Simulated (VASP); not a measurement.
# ZrRe2 with r2SCAN + rVV10: from relaxation to properties, part 5 of 9

Aim: relax ZrRe2 with r2SCAN + rVV10, compute its properties on that cell and hold them against experiment. The start is a cell from a database of measured crystal structures.

VASP 6.6.1; r2SCAN with rVV10; plane waves and PAW (Zr_sv, Re).

So far. Step 3 (Single point with fields (r2SCAN + rVV10)): In this run the pressure is 0.03 GPa, small enough to go on. Step 4 (Bands along the symmetry lines (r2SCAN + rVV10)): There is no gap at this level. The relaxed cell has a = 5.264, c = 8.628 Å (conventional setting).

## 5. Total and projected DOS (r2SCAN + rVV10)

A density of states needs more k-points than a total energy; ISMEAR = -5 takes tetrahedra, and LORBIT projects the states on the PAW spheres. The mesh is finer than in the run before.

Contents of INCAR:

```
SYSTEM = ZrRe2
PREC = Accurate
ENCUT = 400
EDIFF = 1E-06
NELM = 100
ISMEAR = -5
SIGMA = 0.2
LREAL = .FALSE.
ALGO = Normal
METAGGA = R2SCAN
LUSE_VDW = .TRUE.
IVDW_NL = 2
BPARAM = 11.95
CPARAM = 0.0093
LASPH = .TRUE.
NBANDS = 80
LORBIT = 11
LWAVE = .FALSE.
LCHARG = .FALSE.
KPAR = 8
NEDOS = 2001
```

Contents of POSCAR:

```
ZrRe2
1.0
    5.2639672274      0.0000000000      0.0000000000
   -2.6319836137      4.5587293436      0.0000000000
    0.0000000000      0.0000000000      8.6276384315
Zr Re
4 8
Direct
    0.3333333333      0.6666666667      0.0614598214
    0.6666666667      0.3333333333      0.5614598214
    0.3333333333      0.6666666667      0.4385401786
    0.6666666667      0.3333333333      0.9385401786
    0.8283575507      0.6567151014      0.2500000000
    0.1716424493      0.8283575507      0.7500000000
    0.3432848986      0.1716424493      0.2500000000
    0.1716424493      0.3432848986      0.7500000000
    0.8283575507      0.1716424493      0.2500000000
    0.6567151014      0.8283575507      0.7500000000
    0.0000000000      0.0000000000      0.0000000000
    0.0000000000      0.0000000000      0.5000000000
```

Contents of KPOINTS:

```
Automatic mesh
0
Gamma
9 9 5
0 0 0
```

Potentials, in the order of the species: Zr_sv and Re (PBE family, release 64).

Run with:

```console
> mpirun -np 8 vasp_std
```

Log:

```text
[... set-up lines as in an earlier step ...]
 entering main loop
       N       E                     dE             d eps       ncg     rms          rms(c)
Total rVV10 correction in eV:      2.0484761   141.1329147
Total rVV10 correction in eV:      2.0484761   141.1329147
Total rVV10 correction in eV:      2.0484761   141.1329147
Total rVV10 correction in eV:      2.0484761   141.1329147
Total rVV10 correction in eV:      2.0484761   141.1329147
Total rVV10 correction in eV:      2.0484761   141.1329147
Total rVV10 correction in eV:      2.0484761   141.1329147
Total rVV10 correction in eV:      2.0484761   141.1329147
DAV:   1     0.872623577924E+03    0.87262E+03   -0.36771E+04 10680   0.144E+03
DAV:   2    -0.341238089605E+03   -0.12139E+04   -0.11087E+04 10808   0.105E+03
DAV:   3    -0.504425870108E+03   -0.16319E+03   -0.14376E+03 11472   0.451E+02
DAV:   4    -0.533674946014E+03   -0.29249E+02   -0.27891E+02 10952   0.173E+02
DAV:   5    -0.542494625620E+03   -0.88197E+01   -0.87388E+01 10856   0.908E+01    0.801E+01
Total rVV10 correction in eV:      1.8858690   141.1329148
Total rVV10 correction in eV:      1.8858690   141.1329148
Total rVV10 correction in eV:      1.8858690   141.1329148
Total rVV10 correction in eV:      1.8858690   141.1329148
Total rVV10 correction in eV:      1.8858690   141.1329148
Total rVV10 correction in eV:      1.8858690   141.1329148
Total rVV10 correction in eV:      1.8858690   141.1329148
Total rVV10 correction in eV:      1.8858690   141.1329148
DAV:   6    -0.514870813858E+03    0.27624E+02   -0.27073E+01  9800   0.504E+01    0.291E+01
Total rVV10 correction in eV:      1.8028972   141.1329148
Total rVV10 correction in eV:      1.8028972   141.1329148
Total rVV10 correction in eV:      1.8028972   141.1329148
Total rVV10 correction in eV:      1.8028972   141.1329148
Total rVV10 correction in eV:      1.8028972   141.1329148
Total rVV10 correction in eV:      1.8028972   141.1329148
Total rVV10 correction in eV:      1.8028972   141.1329148
Total rVV10 correction in eV:      1.8028972   141.1329148
DAV:   7    -0.514475555302E+03    0.39526E+00   -0.10595E+01 10648   0.210E+01    0.146E+01
Total rVV10 correction in eV:      1.7756471   141.1329147
Total rVV10 correction in eV:      1.7756471   141.1329147
Total rVV10 correction in eV:      1.7756471   141.1329147
Total rVV10 correction in eV:      1.7756471   141.1329147
Total rVV10 correction in eV:      1.7756471   141.1329147
Total rVV10 correction in eV:      1.7756471   141.1329147
Total rVV10 correction in eV:      1.7756471   141.1329147
Total rVV10 correction in eV:      1.7756471   141.1329147
DAV:   8    -0.513919209143E+03    0.55635E+00   -0.25426E+00 10464   0.220E+01    0.268E+00
Total rVV10 correction in eV:      1.7726071   141.1329149
Total rVV10 correction in eV:      1.7726071   141.1329149
Total rVV10 correction in eV:      1.7726071   141.1329149
Total rVV10 correction in eV:      1.7726071   141.1329149
Total rVV10 correction in eV:      1.7726071   141.1329149
Total rVV10 correction in eV:      1.7726071   141.1329149
Total rVV10 correction in eV:      1.7726071   141.1329149
Total rVV10 correction in eV:      1.7726071   141.1329149
DAV:   9    -0.513982521339E+03   -0.63312E-01   -0.65037E-01 10712   0.559E+00    0.120E+00
Total rVV10 correction in eV:      1.7671280   141.1329149
Total rVV10 correction in eV:      1.7671280   141.1329149
Total rVV10 correction in eV:      1.7671280   141.1329149
Total rVV10 correction in eV:      1.7671280   141.1329149
Total rVV10 correction in eV:      1.7671280   141.1329149
Total rVV10 correction in eV:      1.7671280   141.1329149
Total rVV10 correction in eV:      1.7671280   141.1329149
Total rVV10 correction in eV:      1.7671280   141.1329149
DAV:  10    -0.513983879577E+03   -0.13582E-02   -0.10467E-01 10752   0.257E+00    0.378E-01
Total rVV10 correction in eV:      1.7669199   141.1329149
Total rVV10 correction in eV:      1.7669199   141.1329149
Total rVV10 correction in eV:      1.7669199   141.1329149
Total rVV10 correction in eV:      1.7669199   141.1329149
Total rVV10 correction in eV:      1.7669199   141.1329149
Total rVV10 correction in eV:      1.7669199   141.1329149
Total rVV10 correction in eV:      1.7669199   141.1329149
Total rVV10 correction in eV:      1.7669199   141.1329149
DAV:  11    -0.513987393830E+03   -0.35143E-02   -0.21726E-02 10952   0.136E+00    0.328E-01
Total rVV10 correction in eV:      1.7670773   141.1329149
Total rVV10 correction in eV:      1.7670773   141.1329149
Total rVV10 correction in eV:      1.7670773   141.1329149
Total rVV10 correction in eV:      1.7670773   141.1329149
Total rVV10 correction in eV:      1.7670773   141.1329149
Total rVV10 correction in eV:      1.7670773   141.1329149
Total rVV10 correction in eV:      1.7670773   141.1329149
Total rVV10 correction in eV:      1.7670773   141.1329149
DAV:  12    -0.513987745802E+03   -0.35197E-03   -0.49575E-03 11080   0.661E-01    0.192E-01
Total rVV10 correction in eV:      1.7675077   141.1329149
Total rVV10 correction in eV:      1.7675077   141.1329149
Total rVV10 correction in eV:      1.7675077   141.1329149
Total rVV10 correction in eV:      1.7675077   141.1329149
Total rVV10 correction in eV:      1.7675077   141.1329149
Total rVV10 correction in eV:      1.7675077   141.1329149
Total rVV10 correction in eV:      1.7675077   141.1329149
Total rVV10 correction in eV:      1.7675077   141.1329149
DAV:  13    -0.513987865601E+03   -0.11980E-03   -0.10800E-03 10784   0.230E-01    0.536E-02
Total rVV10 correction in eV:      1.7676568   141.1329149
Total rVV10 correction in eV:      1.7676568   141.1329149
Total rVV10 correction in eV:      1.7676568   141.1329149
Total rVV10 correction in eV:      1.7676568   141.1329149
Total rVV10 correction in eV:      1.7676568   141.1329149
Total rVV10 correction in eV:      1.7676568   141.1329149
Total rVV10 correction in eV:      1.7676568   141.1329149
Total rVV10 correction in eV:      1.7676568   141.1329149
DAV:  14    -0.513987853689E+03    0.11911E-04   -0.25604E-04 10872   0.145E-01    0.286E-02
Total rVV10 correction in eV:      1.7676058   141.1329149
Total rVV10 correction in eV:      1.7676058   141.1329149
Total rVV10 correction in eV:      1.7676058   141.1329149
Total rVV10 correction in eV:      1.7676058   141.1329149
Total rVV10 correction in eV:      1.7676058   141.1329149
Total rVV10 correction in eV:      1.7676058   141.1329149
Total rVV10 correction in eV:      1.7676058   141.1329149
Total rVV10 correction in eV:      1.7676058   141.1329149
DAV:  15    -0.513987857557E+03   -0.38675E-05   -0.80922E-05  9224   0.717E-02    0.154E-02
Total rVV10 correction in eV:      1.7675622   141.1329149
Total rVV10 correction in eV:      1.7675622   141.1329149
Total rVV10 correction in eV:      1.7675622   141.1329149
Total rVV10 correction in eV:      1.7675622   141.1329149
Total rVV10 correction in eV:      1.7675622   141.1329149
Total rVV10 correction in eV:      1.7675622   141.1329149
Total rVV10 correction in eV:      1.7675622   141.1329149
Total rVV10 correction in eV:      1.7675622   141.1329149
DAV:  16    -0.513987857610E+03   -0.53376E-07   -0.15424E-05  6160   0.266E-02    0.115E-02
Total rVV10 correction in eV:      1.7675496   141.1329149
Total rVV10 correction in eV:      1.7675496   141.1329149
Total rVV10 correction in eV:      1.7675496   141.1329149
Total rVV10 correction in eV:      1.7675496   141.1329149
Total rVV10 correction in eV:      1.7675496   141.1329149
Total rVV10 correction in eV:      1.7675496   141.1329149
Total rVV10 correction in eV:      1.7675496   141.1329149
Total rVV10 correction in eV:      1.7675496   141.1329149
DAV:  17    -0.513987858233E+03   -0.62243E-06   -0.44736E-06  5816   0.170E-02
Total rVV10 correction in eV:      1.7675551   141.1329149
Total rVV10 correction in eV:      1.7675551   141.1329149
Total rVV10 correction in eV:      1.7675551   141.1329149
Total rVV10 correction in eV:      1.7675551   141.1329149
Total rVV10 correction in eV:      1.7675551   141.1329149
Total rVV10 correction in eV:      1.7675551   141.1329149
Total rVV10 correction in eV:      1.7675551   141.1329149
Total rVV10 correction in eV:      1.7675551   141.1329149
Total rVV10 correction in eV:      1.7675420   141.1329149
Total rVV10 correction in eV:      1.7675420   141.1329149
Total rVV10 correction in eV:      1.7675420   141.1329149
Total rVV10 correction in eV:      1.7675420   141.1329149
Total rVV10 correction in eV:      1.7675420   141.1329149
Total rVV10 correction in eV:      1.7675420   141.1329149
Total rVV10 correction in eV:      1.7675420   141.1329149
Total rVV10 correction in eV:      1.7675420   141.1329149
   1 F= -.51398786E+03 E0= -.51398786E+03  d E =0.000000E+00
 -----------------------------------------------------------------------------
|                                                                             |
|           W    W    AA    RRRRR   N    N  II  N    N   GGGG   !!!           |
|           W    W   A  A   R    R  NN   N  II  NN   N  G    G  !!!           |
|           W    W  A    A  R    R  N N  N  II  N N  N  G       !!!           |
|           W WW W  AAAAAA  RRRRR   N  N N  II  N  N N  G  GGG   !            |
|           WW  WW  A    A  R   R   N   NN  II  N   NN  G    G                |
|           W    W  A    A  R    R  N    N  II  N    N   GGGG   !!!           |
|                                                                             |
|     Tetrahedron method does not include variations of the Fermi             |
|     occupations, so forces and stress will be inaccurate. We suggest        |
|     using a different smearing scheme ISMEAR = 1 or 2 for metals in         |
|     relaxations.                                                            |
|                                                                             |
 -----------------------------------------------------------------------------
```

Elapsed: 6 min, on 8 MPI ranks of AMD EPYC 9R14 (Zen 4), shared host; peak memory 6 GiB; 43 min of CPU time.

From OUTCAR (step 5):

```text
   k-points           NKPTS =     36   k-points in BZ     NKDIM =     36   number of bands    NBANDS=     80

   NELECT =     104.0000    total number of electrons

 E-fermi :   8.6164

 k-point     1 :       0.0000    0.0000    0.0000
  band No.  band energies     occupation
    ...
     45       7.9064      2.00000
     46       7.9064      2.00000
     47       8.4905      2.00000
     48       8.4964      2.00000
     49       8.7305      0.98440
     50       8.7305      0.00000
     51       8.9127      0.00000
     52       8.9385      0.00000
     53       8.9385      0.00000
     54       9.3251      0.00000
    ...

  Total       -0.1067012     -0.1067012      0.1425926      0.0000000      0.0000000      0.0000000
  in kB       -0.8257166     -0.8257166      1.1034653      0.0000000      0.0000000      0.0000000
  external PRESSURE =      -0.1826559 kB  Pullay stress =       0.0000000 kB

 POSITION                                       TOTAL-FORCE (eV/Angst)
 -----------------------------------------------------------------------------------
     -0.00000      3.03915      0.53025         0.000000      0.000000      0.053389
      2.63198      1.51958      4.84407         0.000000     -0.000000      0.053389
     -0.00000      3.03915      3.78357         0.000000      0.000000     -0.053389
      2.63198      1.51958      8.09739         0.000000     -0.000000     -0.053389
      2.63198      2.99379      2.15691         0.000000     -0.021473      0.000000
     -1.27670      3.77626      6.47073         0.018597     -0.010737      0.000000
      1.35528      0.78247      2.15691         0.018597      0.010737     -0.000000
      0.00000      1.56494      6.47073         0.000000      0.021473     -0.000000
      3.90869      0.78247      2.15691        -0.018597      0.010737      0.000000
      1.27670      3.77626      6.47073        -0.018597     -0.010737      0.000000
      0.00000      0.00000      0.00000         0.000000      0.000000     -0.000000
      0.00000      0.00000      4.31382         0.000000      0.000000     -0.000000
 -----------------------------------------------------------------------------------
    total drift:                                0.000000     -0.000000      0.000000

  FREE ENERGIE OF THE ION-ELECTRON SYSTEM (eV)
  ---------------------------------------------------
  free  energy   TOTEN  =      -513.9878582328 eV

  energy  without entropy=     -513.9878582328  energy(sigma->0) =     -513.98785823

[... 7 parts as in an earlier step ...]

[... 9 further parts left out ...]
```

With tetrahedra the forces and stress of a metal are not exact derivatives of the energy.

Numbers from this step:

```
SCF cycles             : 17
irreducible k-points   : 36
free energy (TOTEN)    : -513.9879 eV
Fermi energy           : 8.616 eV
pressure               : -0.01827 GPa
DOS at the Fermi level : 9.062 states/eV/cell
```

The density of states has structure finer than the step of the table below, so its rows give means over 0.5 eV, whole bins alone (the curve runs from -12.0 to 0.226 eV). Peaks (eV: height): total -5.78: 19.8, -4.85: 15.1, -3.56: 25.8, -2.54: 16.3; Re d -5.78: 6.76, -4.85: 7.90, -3.56: 17.5, -2.82: 8.98; Zr d -5.78: 0.962, -3.56: 1.49, -2.18: 2.05, -1.71: 2.12; Re p -5.78: 1.20, -3.56: 0.995, -2.18: 1.97, -1.71: 1.89; Re s -7.35: 1.27, -5.78: 5.38.

States under -12.0 eV and over 0.2 eV are left out. The density of states by energy, zero at the Fermi level; means over each step; values in states/eV/cell:

```tsv
energy (eV)	total	Re d	Zr d	Re p	Re s	Zr p	Zr s
-10.0	0	0	0	0	0	0	0
-9.5	0.0114	0.00115	0	5.9e-5	0.00670	3.7e-6	5.8e-4
-9.0	0.419	0.0462	2.3e-4	0.00758	0.243	0.00159	0.0192
-8.5	0.792	0.0981	0.00201	0.0280	0.446	0.00572	0.0303
-8.0	1.32	0.209	0.00757	0.0684	0.715	0.0141	0.0349
-7.5	2.25	0.417	0.0240	0.150	1.17	0.0296	0.0327
-7.0	1.90	0.413	0.0379	0.147	0.920	0.0247	0.0146
-6.5	1.54	0.545	0.0389	0.0974	0.508	0.0139	0.0325
-6.0	5.61	2.46	0.216	0.276	1.21	0.0382	0.158
-5.5	7.96	3.63	0.430	0.374	1.46	0.0409	0.212
-5.0	12.3	6.44	0.624	0.580	1.11	0.0780	0.440
-4.5	9.67	5.62	0.482	0.474	0.583	0.0996	0.211
-4.0	9.75	6.59	0.447	0.330	0.352	0.138	0.0334
-3.5	18.1	12.3	1.02	0.732	0.458	0.200	0.0653
-3.0	12.8	8.03	0.962	0.876	0.286	0.119	0.0776
-2.5	14.9	8.04	1.73	1.43	0.304	0.149	0.0791
-2.0	14.0	6.72	1.78	1.70	0.251	0.207	0.0588
-1.5	11.6	5.12	1.53	1.55	0.195	0.227	0.0463
-1.0	7.50	3.59	0.963	1.04	0.0993	0.104	0.0223
-0.5	6.38	3.51	0.871	0.579	0.0503	0.0581	0.0191
```

Force by atom:

```tsv
atom	x (eV/Å)	y (eV/Å)	z (eV/Å)	size
Zr1	0.0000	0.0000	0.0534	0.0534
Zr2	0.0000	0.0000	0.0534	0.0534
Zr3	0.0000	0.0000	-0.0534	0.0534
Zr4	0.0000	0.0000	-0.0534	0.0534
Re5	0.0000	-0.0215	0.0000	0.0215
Re6	0.0186	-0.0107	0.0000	0.0215
Re7	0.0186	0.0107	0.0000	0.0215
Re8	0.0000	0.0215	0.0000	0.0215
Re9	-0.0186	0.0107	0.0000	0.0215
Re10	-0.0186	-0.0107	0.0000	0.0215
Re11	0.0000	0.0000	0.0000	0.0000
Re12	0.0000	0.0000	0.0000	0.0000
```

The finer mesh and the other smearing move the Fermi level by -0.02 eV from the 6×6×3 run, a small shift, which tests the Fermi level alone. Of the states within 0.3 eV of the Fermi level, the largest shares in the PAW spheres are Re d 57 %, Zr d 18 % and Re p 5 %. The rest lies in smaller channels or between the spheres.

(Continued in part 6 of 9.)

[Lines on the potential files, build, host, timing and source positions are cut from VASP's logs without a mark.]

[Logs are printed without paths, hosts, clocks, repeated set-up lines and the standing remarks that a program may print on its own settings, such as how far it seeks lower states.]

[Hosts, paths, dates, database ids (printed as entryN), source tags and the programs' standing remarks are cut or masked in the printed files.]

[A measured line is paired with the nearest computed mode of its activity, which favours agreement.]

[In band tables of VASP the shares of atoms and orbitals are scaled to a sum of 1 inside the atoms' spheres.]
